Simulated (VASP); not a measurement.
Input:

```
CELL_PARAMETERS angstrom
     -2.08396     2.08396     2.08396
      2.08396    -2.08396     2.08396
      2.08396     2.08396    -2.08396
ATOMIC_POSITIONS crystal
  Na 0.00000 0.00000 0.00000
```

Level of theory: r2SCAN meta-GGA, VASP's PBE PAW potentials (set 64) (plane waves; VASP 6.6.1). Numerical set-up: 480 eV cut-off, 12×12×12 Γ-centred mesh, first-order Methfessel-Paxton smearing of 0.10 eV, potentials Na_pv.

Each relaxation starts from this cell; other phases were not tried. The cell is not relaxed at this level, where it is already under a pressure of 0.39 GPa, so changes in volume are not counted from zero pressure.

### Question
The cell is relaxed at 1 GPa. What happens?

### Answer
The volume per atom goes from 36.20 to 33.67 Å³ (-7.0 %), and the cell becomes a = b = c = 4.069 Å, α = β = γ = 90.00°, space group Im-3m.

### Question
The cell is relaxed at 15 GPa. What happens?

### Answer
The volume per atom goes from 36.20 to 20.17 Å³ (-44.3 %), and the cell becomes a = b = c = 3.4296 Å, α = β = γ = 90.00°, space group Im-3m.

Failed runs are left out, and for metals the shear rows, which the mesh's noise covers.

The compound is Na in the bcc structure.
